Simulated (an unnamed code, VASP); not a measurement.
# Cross-check of MoS2 (armchair MoS2 ribbon N=6 bare edges) between VASP and the unnamed code, part 2 of 3

One calculation is typed for both programs; each brings its own data sets. How far apart do they land? Of the first pair: The structure shown is the start of the unnamed-code relaxation below; VASP solves that cell, so the two are compared at the walk's first step.

VASP 6.6.1 and the unnamed code.

So far: Starting point; the unnamed code: relaxation, PBE.

## (3) VASP: single point, PBE, start cell, pair 1

Level of this step: PBE, zero-moment start; plane waves and PAW (Mo_sv, S) (VASP).

The same cell, functional, mesh and smearing now go to VASP, with its own data sets.

Lines of VASP's logs that name or quote its potential files are left out.

INCAR reads:

```
SYSTEM = MoS2
PREC = Accurate
ENCUT = 400
EDIFF = 1E-06
NELM = 200
ISMEAR = -1
SIGMA = 0.05
LREAL = .FALSE.
ALGO = Normal
GGA = PE
NBANDS = 105
ISPIN = 2
MAGMOM = -0 0 0 0 0 -0 0 0 -0 -0 0 0 0 0 -0 -0 0 0
LASPH = .TRUE.
LMAXMIX = 4
LORBIT = 11
LWAVE = .FALSE.
LCHARG = .FALSE.
ISIF = 2
GGA_COMPAT = .FALSE.
KPAR = 4
```

POSCAR reads:

```
MoS2
1.0
   14.9500000000      0.0000000000      0.0000000000
    0.0000000000     10.1200000000      0.0000000000
    0.0000000000      0.0000000000      5.5079220000
Mo S
6 12
Direct
    0.2341137124      0.5000000000      0.0000000000
    0.4468227425      0.5000000000      0.0000000000
    0.6595317726      0.5000000000      0.0000000000
    0.3404682274      0.5000000000      0.5000000000
    0.5531772575      0.5000000000      0.5000000000
    0.7658862876      0.5000000000      0.5000000000
    0.2341137124      0.6541501976      0.3333333333
    0.2341137124      0.3458498024      0.3333333333
    0.4468227425      0.6541501976      0.3333333333
    0.4468227425      0.3458498024      0.3333333333
    0.6595317726      0.6541501976      0.3333333333
    0.6595317726      0.3458498024      0.3333333333
    0.3404682274      0.6541501976      0.8333333333
    0.3404682274      0.3458498024      0.8333333333
    0.5531772575      0.6541501976      0.8333333333
    0.5531772575      0.3458498024      0.8333333333
    0.7658862876      0.6541501976      0.8333333333
    0.7658862876      0.3458498024      0.8333333333
```

KPOINTS reads:

```
Automatic mesh
0
Gamma
1 1 15
0 0 0
```

Potentials, in the order of the species: Mo_sv and S (PBE family, release 64).

Run with:

```
$ mpirun -np 4 vasp_std
```

Numbers of over 12 decimals in the logs are rounded to 6 here.

Log:

```text
[banner, memory and clock lines left out]
running    4 mpi-ranks, on    1 nodes
 distrk:  each k-point on    1 cores,    4 groups
 distr:  one band on    1 cores,    1 groups

 POSCAR found type information on POSCAR MoS
 POSCAR found :  2 types and      18 ions
|                                                                             |
|               ----> ADVICE to this user running VASP <----                  |
|                                                                             |
|     You have a (more or less) 'large supercell' and for larger cells it     |
|     might be more efficient to use real-space projection operators.         |
|     Therefore, try LREAL= Auto in the INCAR file.                           |
|     Mind: For very accurate calculation, you might also keep the            |
|     reciprocal projection scheme (i.e. LREAL=.FALSE.).                      |
|                                                                             |

 LDA part: xc-table for (Slater+PW92), standard interpolation
 POSCAR, INCAR and KPOINTS ok, starting setup
 FFT: planning ... GRIDC
 FFT: planning ... GRID_SOFT
 FFT: planning ... GRID
 WAVECAR not read
 entering main loop
       N       E                     dE             d eps       ncg     rms          rms(c)
DAV:   1     0.107546415969E+04    0.10755E+04   -0.71508E+04  4160   0.101E+03
DAV:   2    -0.358588792108E+02   -0.11113E+04   -0.10720E+04  4292   0.264E+02
DAV:   3    -0.132344470869E+03   -0.96486E+02   -0.94329E+02  4008   0.701E+01
DAV:   4    -0.135504732973E+03   -0.31603E+01   -0.31232E+01  4280   0.126E+01
DAV:   5    -0.135582343129E+03   -0.77610E-01   -0.77169E-01  4160   0.202E+00    0.535E+01
DAV:   6    -0.131556781167E+03    0.40256E+01   -0.58958E+01  3586   0.260E+01    0.329E+01
DAV:   7    -0.134715055583E+03   -0.31583E+01   -0.70317E+01  3419   0.333E+01    0.236E+01
DAV:   8    -0.125069583792E+03    0.96455E+01   -0.16287E+01  3376   0.149E+01    0.128E+01
DAV:   9    -0.122918399006E+03    0.21512E+01   -0.33362E+00  3391   0.760E+00    0.694E+00
DAV:  10    -0.122598990835E+03    0.31941E+00   -0.82616E-01  3854   0.287E+00    0.441E+00
DAV:  11    -0.122580432114E+03    0.18559E-01   -0.17880E-01  3688   0.196E+00    0.297E+00
DAV:  12    -0.122555565082E+03    0.24867E-01   -0.14103E-01  3397   0.215E+00    0.172E+00
DAV:  13    -0.122522779124E+03    0.32786E-01   -0.11206E-01  3599   0.139E+00    0.593E-01
DAV:  14    -0.122521858795E+03    0.92033E-03   -0.14946E-02  3600   0.439E-01    0.228E-01
[...]
DAV:  18    -0.122523768813E+03   -0.27583E-03   -0.11617E-04  3835   0.260E-02    0.230E-02
DAV:  19    -0.122523891650E+03   -0.12284E-03   -0.33198E-05  3966   0.165E-02    0.121E-02
DAV:  20    -0.122523950114E+03   -0.58464E-04   -0.90516E-06  3283   0.742E-03    0.890E-03
DAV:  21    -0.122523982653E+03   -0.32539E-04   -0.19143E-06  3182   0.307E-03    0.426E-03
DAV:  22    -0.122524020780E+03   -0.38127E-04   -0.26576E-06  3057   0.323E-03    0.370E-03
DAV:  23    -0.122524036951E+03   -0.16171E-04   -0.15612E-06  2876   0.286E-03    0.285E-03
DAV:  24    -0.122524041134E+03   -0.41836E-05   -0.53961E-07  2704   0.136E-03    0.173E-03
DAV:  25    -0.122524041613E+03   -0.47886E-06   -0.18014E-07  2588   0.812E-04
   1 F= -.12252404E+03 E0= -.12251528E+03  d E =-.175281E-01  mag=    -0.0000
```

Hardware: 4 MPI ranks of Intel Xeon Platinum 8259CL at 2.50GHz (Skylake/Cascade Lake), shared host.

From OUTCAR (step 3):

```text
ion  position               nearest neighbor table
   1  0.234  0.500  0.000-  13 2.41  14 2.41   7 2.41   8 2.41   2 3.18   4 3.18   4 3.18
   2  0.447  0.500  0.000-  15 2.41  16 2.41  13 2.41  14 2.41   9 2.41  10 2.41   1 3.18   3 3.18
                             5 3.18   5 3.18   4 3.18   4 3.18
   3  0.660  0.500  0.000-  17 2.41  18 2.41  15 2.41  16 2.41  11 2.41  12 2.41   2 3.18   6 3.18
                             6 3.18   5 3.18   5 3.18
   4  0.340  0.500  0.500-   7 2.41   8 2.41   9 2.41  10 2.41  13 2.41  14 2.41   5 3.18   1 3.18
                             1 3.18   2 3.18   2 3.18
   5  0.553  0.500  0.500-   9 2.41  10 2.41  11 2.41  12 2.41  15 2.41  16 2.41   6 3.18   4 3.18
                             2 3.18   2 3.18   3 3.18   3 3.18
   6  0.766  0.500  0.500-  11 2.41  12 2.41  17 2.41  18 2.41   5 3.18   3 3.18   3 3.18
   7  0.234  0.654  0.333-   4 2.41   1 2.41
   8  0.234  0.346  0.333-   4 2.41   1 2.41
   9  0.447  0.654  0.333-   5 2.41   4 2.41   2 2.41
  10  0.447  0.346  0.333-   5 2.41   4 2.41   2 2.41
  11  0.660  0.654  0.333-   6 2.41   5 2.41   3 2.41
  12  0.660  0.346  0.333-   6 2.41   5 2.41   3 2.41
  13  0.340  0.654  0.833-   1 2.41   2 2.41   4 2.41
  14  0.340  0.346  0.833-   1 2.41   2 2.41   4 2.41
  15  0.553  0.654  0.833-   2 2.41   3 2.41   5 2.41
  16  0.553  0.346  0.833-   2 2.41   3 2.41   5 2.41
  17  0.766  0.654  0.833-   3 2.41   6 2.41
  18  0.766  0.346  0.833-   3 2.41   6 2.41

  LATTYP: Found a simple orthorhombic cell.
 ALAT       =     5.5079220000
 B/A-ratio  =     1.8373535428
 C/A-ratio  =     2.7142722791

 Subroutine GETGRP returns: Found  4 space group operations
 (whereof  2 operations were pure point group operations)

The static configuration has the point symmetry C_1h.
 The point group associated with its full space group is C_2v.

 Found      8 irreducible k-points:

   k-points           NKPTS =      8   k-points in BZ     NKDIM =      8   number of bands    NBANDS=    105

   dimension x,y,z NGX =    98 NGY =   70 NGZ =   36
   dimension x,y,z NGXF=   196 NGYF=  140 NGZF=   72

   ENCUT  =  400.0 eV  29.40 Ry    5.42 a.u.  24.38 16.50  8.98*2*pi/ulx,y,z

   NELECT =     156.0000    total number of electrons

 k-points in reciprocal lattice and weights: Automatic mesh
   0.00000000  0.00000000  0.00000000       0.067
   0.00000000  0.00000000  0.06666667       0.133
   0.00000000  0.00000000  0.13333333       0.133
   0.00000000  0.00000000  0.20000000       0.133
   0.00000000  0.00000000  0.26666667       0.133
   0.00000000  0.00000000  0.33333333       0.133
   0.00000000  0.00000000  0.40000000       0.133
   0.00000000  0.00000000  0.46666667       0.133

 average (electrostatic) potential at core
       1 -82.5720       2 -82.4444       3 -82.3222       4 -82.3222       5 -82.4444
       6 -82.5720       7 -91.3673       8 -91.3673       9 -92.0596      10 -92.0596
      11 -92.2006      12 -92.2006      13 -92.2006      14 -92.2006      15 -92.0596
      16 -92.0596      17 -91.3673      18 -91.3673

 E-fermi :  -0.1710

 spin component 1
 k-point     1 :       0.0000    0.0000    0.0000
  band No.  band energies     occupation
    ...
     74      -1.0645      1.00000
     75      -0.7739      0.99999
     76      -0.6866      0.99997
     77      -0.4201      0.99319
     78      -0.2800      0.89849
     79      -0.0040      0.03427
     80       0.0165      0.02299
     81       0.1796      0.00090
     82       0.2267      0.00035
     83       0.5765      0.00000
    ...

 k-point     2 :       0.0000    0.0000    0.0667
  band No.  band energies     occupation
    ...
     74      -1.0701      1.00000
     75      -0.7743      0.99999
     76      -0.6793      0.99996
     77      -0.4428      0.99567
     78      -0.3063      0.93749
     79       0.0066      0.02791
     80       0.0244      0.01972
     81       0.1623      0.00127
     82       0.2231      0.00038
     83       0.6057      0.00000
    ...

 k-point     3 :       0.0000    0.0000    0.1333
  band No.  band energies     occupation
    ...
     74      -1.0955      1.00000
     75      -0.7743      0.99999
     76      -0.6605      0.99994
     77      -0.5019      0.99867
     78      -0.3810      0.98523
     79       0.0434      0.01355
     80       0.0586      0.01004
     81       0.1212      0.00289
     82       0.2148      0.00045
     83       0.6697      0.00000
    ...

 k-point     4 :       0.0000    0.0000    0.2000
  band No.  band energies     occupation
    ...
     74      -1.1478      1.00000
     75      -0.7744      0.99999
     76      -0.6411      0.99992
     77      -0.5720      0.99967
     78      -0.4819      0.99801
     79       0.0817      0.00635
     80       0.1047      0.00402
     81       0.1215      0.00288
     82       0.2082      0.00051
     83       0.7278      0.00000
    ...

 k-point     5 :       0.0000    0.0000    0.2667
  band No.  band energies     occupation
    ...
     74      -1.2207      1.00000
     75      -0.7774      0.99999
     76      -0.6381      0.99991
     77      -0.6308      0.99990
     78      -0.5811      0.99973
     79       0.0682      0.00830
     80       0.1775      0.00094
     81       0.2009      0.00059
     82       0.2090      0.00050
     83       0.7530      0.00000
    ...

 k-point     6 :       0.0000    0.0000    0.3333
  band No.  band energies     occupation
    ...
     74      -1.2700      1.00000
     75      -0.7815      1.00000
     76      -0.6712      0.99995
     77      -0.6597      0.99994
     78      -0.6567      0.99994
     79       0.0887      0.00552
     80       0.2145      0.00045
     81       0.2507      0.00022
     82       0.2837      0.00011
     83       0.7394      0.00000
    ...

  Total       -3.1309684     -6.2311271    -12.1197633      0.0000000      0.0000000      0.0000000
  in kB       -6.0197684    -11.9803003    -23.3021092      0.0000000      0.0000000      0.0000000
  external PRESSURE =     -13.7673926 kB  Pullay stress =       0.0000000 kB

  energy-cutoff  :      400.00
  volume of cell :      833.32
      direct lattice vectors                 reciprocal lattice vectors
    14.950000000  0.000000000  0.000000000     0.066889632  0.000000000  0.000000000
     0.000000000 10.120000000  0.000000000     0.000000000  0.098814229  0.000000000
     0.000000000  0.000000000  5.507922000     0.000000000  0.000000000  0.181556674

 POSITION                                       TOTAL-FORCE (eV/Angst)
 -----------------------------------------------------------------------------------
      3.50000      5.06000      0.00000         1.854004     -0.000000      1.514567
      6.68000      5.06000      0.00000        -0.014754     -0.000000     -0.278160
      9.86000      5.06000      0.00000         0.390618     -0.000000      0.452397
      5.09000      5.06000      2.75396        -0.390618     -0.000000      0.452397
      8.27000      5.06000      2.75396         0.014754     -0.000000     -0.278160
     11.45000      5.06000      2.75396        -1.854004     -0.000000      1.514567
      3.50000      6.62000      1.83597        -0.389393     -0.686478     -0.859691
      3.50000      3.50000      1.83597        -0.389393      0.686478     -0.859691
      6.68000      6.62000      1.83597         0.085487      0.047248      0.049985
      6.68000      3.50000      1.83597         0.085487     -0.047248      0.049985
      9.86000      6.62000      1.83597         0.486087     -0.279418     -0.034696
      9.86000      3.50000      1.83597         0.486087      0.279418     -0.034696
      5.09000      6.62000      4.58993        -0.486087     -0.279418     -0.034696
      5.09000      3.50000      4.58993        -0.486087      0.279418     -0.034696
      8.27000      6.62000      4.58993        -0.085487      0.047248      0.049985
      8.27000      3.50000      4.58993        -0.085487     -0.047248      0.049985
     11.45000      6.62000      4.58993         0.389393     -0.686478     -0.859691
     11.45000      3.50000      4.58993         0.389393      0.686478     -0.859691
 -----------------------------------------------------------------------------------
    total drift:                                0.000000      0.000000     -0.000238

  FREE ENERGIE OF THE ION-ELECTRON SYSTEM (eV)
  ---------------------------------------------------
  free  energy   TOTEN  =      -122.5240416130 eV

  energy  without entropy=     -122.5065135420  energy(sigma->0) =     -122.51527758

 total charge
# of ion       s       p       d       tot
------------------------------------------
    1        2.251   6.108   3.906  12.265
    2        2.288   6.217   3.934  12.439
    3        2.293   6.214   3.906  12.413
    4        2.293   6.214   3.906  12.413
    5        2.288   6.217   3.934  12.439
    6        2.251   6.108   3.906  12.265
    7        1.359   2.308   0.000   3.667
    8        1.359   2.308   0.000   3.667
    9        1.366   2.334   0.000   3.700
   10        1.366   2.334   0.000   3.700
   11        1.365   2.321   0.000   3.686
   12        1.365   2.321   0.000   3.686
   13        1.365   2.321   0.000   3.686
   14        1.365   2.321   0.000   3.686
   15        1.366   2.334   0.000   3.700
   16        1.366   2.334   0.000   3.700
   17        1.359   2.308   0.000   3.667
   18        1.359   2.308   0.000   3.667
--------------------------------------------------
tot         30.019  64.930  23.493 118.443

 magnetization (x)
# of ion       s       p       d       tot
------------------------------------------
    1       -0.000  -0.000   0.000   0.000
    2       -0.000  -0.000  -0.000  -0.000
    3        0.000   0.000  -0.000  -0.000
    4        0.000   0.000  -0.000  -0.000
    5       -0.000  -0.000  -0.000  -0.000
    6       -0.000  -0.000   0.000   0.000
    7        0.000   0.000   0.000   0.000
    8        0.000   0.000   0.000   0.000
    9        0.000  -0.000   0.000  -0.000
   10        0.000  -0.000   0.000  -0.000
   11        0.000  -0.000   0.000   0.000
   12        0.000  -0.000   0.000   0.000
   13        0.000  -0.000   0.000   0.000
   14        0.000  -0.000   0.000   0.000
   15        0.000  -0.000   0.000  -0.000
   16        0.000  -0.000   0.000  -0.000
   17        0.000   0.000   0.000   0.000
   18        0.000   0.000   0.000   0.000
--------------------------------------------------
tot         -0.000  -0.000   0.000   0.000

[... 1 further part left out ...]
```

This run allows spin, but its moments start at zero, where symmetry between the spins tends to hold them, although Mo can carry a moment.

## (4) Comparison

Known differences besides the potentials themselves: the cutoff is 420 eV in the unnamed code and 400 eV in VASP. Total energies have different zeros and are not compared.

Forces on 10 of the 18 atoms, those with the largest forces and the largest differences (eV/Å; atoms numbered as in POSCAR):

```csv
atom,"unnamed code x, y, z","VASP x, y, z"
Mo1,"1.859, 0.000, 1.516","1.854, 0.000, 1.515"
Mo3,"0.389, 0.000, 0.449","0.391, 0.000, 0.452"
Mo6,"-1.859, 0.000, 1.516","-1.854, 0.000, 1.515"
S7,"-0.393, -0.681, -0.858","-0.389, -0.686, -0.860"
S8,"-0.393, 0.681, -0.858","-0.389, 0.686, -0.860"
S11,"0.490, -0.272, -0.036","0.486, -0.279, -0.035"
S13,"-0.490, -0.272, -0.036","-0.486, -0.279, -0.035"
S14,"-0.490, 0.272, -0.036","-0.486, 0.279, -0.035"
S17,"0.393, -0.681, -0.858","0.389, -0.686, -0.860"
S18,"0.393, 0.681, -0.858","0.389, 0.686, -0.860"
```

The forces differ by 3.7 meV/Å r.m.s., which is 0.6 % of the r.m.s. force of 0.595 eV/Å (both taken over all components). Moments aren't recorded for both runs of this pair, so they may hold unlike magnetic states.

## (5) the unnamed code: relaxation, PBE

This run makes the geometry at which the two programs are then compared. The cell compared in this pair holds 823.89 Å³, against 833.32 Å³ for the pair before.

The structure compared here is the end of the unnamed-code relaxation.

This is the run of step 2 again, met here at its other cell.

(Continued in part 3 of 3.)

[Lines on the potential files, build, host, timing and source positions are cut from VASP's logs without a mark.]

[Logs are printed without paths, hosts, clocks, repeated set-up lines and the standing remarks that a program may print on its own settings, such as how far it seeks lower states.]

[Hosts, paths, dates, database ids (printed as entryN), source tags and the programs' standing remarks are cut or masked in the printed files.]

[VASP runs that did not converge can be left out without a line of their own.]
